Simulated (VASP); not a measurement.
Calculation: revTPSS meta-GGA, VASP's PBE PAW potentials (set 64) (plane waves; VASP 6.6.1).

VASP input:

POSCAR:
```
Rb
1.0
 -2.8850306231   2.8850306231   2.8850306231
  2.8850306231  -2.8850306231   2.8850306231
  2.8850306231   2.8850306231  -2.8850306231
Rb
1
direct
  0.0000000000   0.0000000000   0.0000000000
```

**INCAR**
```
# general
SYSTEM  = Rb
PREC    = Accurate
ENCUT   = 520
LREAL   = .FALSE.
LASPH   = .TRUE.

# electronic loop
EDIFF   = 1E-7
NELM    = 100
ALGO    = Normal
LMAXMIX = 4
LMIXTAU = .TRUE.

# smearing
ISMEAR  = 1
SIGMA   = 0.1

# functional
METAGGA = RTPSS

# ions
ISIF    = 2

# output
LWAVE   = .FALSE.
LCHARG  = .FALSE.
```

KPOINTS:
```
Automatic mesh
0
Gamma
9 9 9
0 0 0
```

POTCAR, in this order: Rb_sv (PBE.64 set). Program: vasp_std.

**Question.** Estimate the energy per atom (σ→0), band gap (on the k-mesh).

**Answer.** 
```yaml
energy per atom (σ→0): 8.077 eV/atom
band gap (on the k-mesh): none (metal, semimetal or under 0.01 eV)
```

**OSZICAR**
```
...
DAV:  18     0.807659122672E+01   -0.49119E-05   -0.11384E-05   760   0.390E-02    0.388E-02
DAV:  19     0.807659780040E+01    0.65737E-05   -0.12168E-05   704   0.318E-02    0.204E-02
DAV:  20     0.807659497888E+01   -0.28215E-05   -0.21723E-06   728   0.198E-02    0.170E-02
DAV:  21     0.807659552866E+01    0.54978E-06   -0.81658E-06   728   0.229E-02    0.465E-03
DAV:  22     0.807659525040E+01   -0.27826E-06   -0.13125E-06   616   0.113E-02    0.176E-03
DAV:  23     0.807659492092E+01   -0.32948E-06   -0.24090E-07   680   0.590E-03    0.156E-03
DAV:  24     0.807659482137E+01   -0.99549E-07   -0.12286E-07   640   0.410E-03
   1 F= 0.80765948E+01 E0= 0.80767983E+01  d E =-.610536E-03
```

The compound is Rb in the bcc structure. This cell is one point of a volume scan, at 1.03 of the reference volume.
